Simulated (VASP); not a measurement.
Calculation: PBEsol GGA, VASP's PBE PAW potentials (set 64) (plane waves; VASP).

Input for VASP

File KPOINTS:
```
Automatic mesh
0
Gamma
6 6 6
0 0 0
```

### INCAR
```
ALGO = Normal
EDIFF = 1E-7
ENCUT = 400
GGA = PS
ISIF = 2
ISMEAR = -5
LASPH = .TRUE.
LCHARG = .TRUE.
LEFG = .TRUE.
LMAXMIX = 4
LORBIT = 11
LREAL = .FALSE.
LWAVE = .FALSE.
NEDOS = 601
NELM = 100
PREC = Accurate
SYSTEM = AgGaSe2
```

**POSCAR**
```
AgGaSe2
6.9435780
 -0.4262953136   0.4262953136   0.7978374470
  0.4262953136  -0.4262953136   0.7978374470
  0.4262953136   0.4262953136  -0.7978374470
Ga Ag Se
2 2 4
Cart
  0.0000000000   0.0000000000   0.7978374470
  0.4262953136   0.0000000000   0.3989187235
  0.0000000000   0.0000000000   0.0000000000
  0.0000000000   0.4262953136   0.3989187235
  0.1916565722   0.2131476568   0.9972968088
  0.2131476568  -0.1916565722   0.5983780853
  0.2346387415   0.2131476568   0.1994593618
  0.2131476568   0.6179518858  -0.1994593618
```

POTCAR, in this order: Ga_d Ag Se (PBE.64 set). Program: vasp_std.

Output

File OSZICAR:
```
       N       E                     dE             d eps       ncg     rms          rms(c)
DAV:   1     0.591864485228E+03    0.59186E+03   -0.27742E+04  2843   0.169E+03
DAV:   2     0.493531942509E+02   -0.54251E+03   -0.52718E+03  2938   0.487E+02
DAV:   3    -0.288339350561E+02   -0.78187E+02   -0.77078E+02  3063   0.143E+02
DAV:   4    -0.329523604224E+02   -0.41184E+01   -0.40927E+01  3172   0.367E+01
DAV:   5    -0.330562520628E+02   -0.10389E+00   -0.10361E+00  3117   0.539E+00    0.104E+01
DAV:   6    -0.320458395121E+02    0.10104E+01   -0.34910E+00  3111   0.250E+01    0.780E+00
DAV:   7    -0.320330455928E+02    0.12794E-01   -0.13051E+00  3042   0.634E+00    0.372E+00
DAV:   8    -0.320212054404E+02    0.11840E-01   -0.82797E-02  3213   0.234E+00    0.104E+00
DAV:   9    -0.320198545472E+02    0.13509E-02   -0.11547E-02  3418   0.681E-01    0.161E-01
DAV:  10    -0.320200053691E+02   -0.15082E-03   -0.61980E-04  3287   0.156E-01    0.945E-02
DAV:  11    -0.320201716718E+02   -0.16630E-03   -0.24331E-04  2871   0.105E-01    0.198E-02
DAV:  12    -0.320201697796E+02    0.18922E-05   -0.28146E-05  3167   0.530E-02    0.951E-03
DAV:  13    -0.320201704395E+02   -0.65987E-06   -0.90280E-06  3183   0.138E-02    0.330E-03
DAV:  14    -0.320201705545E+02   -0.11503E-06   -0.66853E-07  3062   0.558E-03    0.149E-03
DAV:  15    -0.320201706349E+02   -0.80379E-07   -0.16431E-07  1863   0.296E-03
   1 F= -.32020171E+02 E0= -.32020171E+02  d E =0.000000E+00
```

### OUTCAR
```
------------------------ aborting loop because EDIFF is reached ----------------------------------------
  FORCE on cell =-STRESS in cart. coord.  units (eV):
  Direction    XX          YY          ZZ          XY          YZ          ZX
  --------------------------------------------------------------------------------------
  Total       -0.1182643     -0.1182643     -0.0538986      0.0000000      0.0000000      0.0000000
  in kB       -0.9759302     -0.9759302     -0.4447773      0.0000000      0.0000000      0.0000000
  external PRESSURE =      -0.7988793 kB  Pullay stress =       0.0000000 kB
  volume of cell :      194.15
      direct lattice vectors                 reciprocal lattice vectors
    -2.960014761  2.960014761  5.539846545     0.000000000  0.168918077  0.090255208
     2.960014761 -2.960014761  5.539846545     0.168918077  0.000000000  0.090255208
     2.960014761  2.960014761 -5.539846545     0.168918077  0.168918077  0.000000000
 POSITION                                       TOTAL-FORCE (eV/Angst)
 -----------------------------------------------------------------------------------
      0.00000      0.00000      5.53985        -0.000000      0.000000      0.000000
      2.96001      0.00000      2.76992        -0.000000     -0.000000     -0.000000
      0.00000      0.00000      0.00000        -0.000000     -0.000000      0.000000
      0.00000      2.96001      2.76992        -0.000000     -0.000000     -0.000000
      1.33078      1.48001      6.92481         0.007862      0.000000      0.000000
      1.48001     -1.33078      4.15488        -0.000000     -0.007862     -0.000000
      1.62923      1.48001      1.38496        -0.007862     -0.000000     -0.000000
      1.48001      4.29080     -1.38496        -0.000000      0.007862      0.000000
 -----------------------------------------------------------------------------------
    total drift:                                0.000005      0.000005      0.000005
  FREE ENERGIE OF THE ION-ELECTRON SYSTEM (eV)
  ---------------------------------------------------
  free  energy   TOTEN  =       -32.0201706349 eV

  energy  without entropy=      -32.0201706349  energy(sigma->0) =      -32.02017063

 total charge

# of ion       s       p       d       tot
------------------------------------------
    1        0.865   0.728  10.026  11.618
    2        0.865   0.728  10.026  11.618
    3        0.347   0.294   9.242   9.883
    4        0.347   0.294   9.242   9.883
    5        1.450   2.363   0.041   3.854
    6        1.450   2.363   0.041   3.854
    7        1.450   2.363   0.041   3.854
    8        1.450   2.363   0.041   3.854
--------------------------------------------------
tot          8.225  11.495  38.698  58.418
```
(Selected blocks of OUTCAR.)

The compound is AgGaSe2 in the chalcopyrite structure. It was relaxed first.
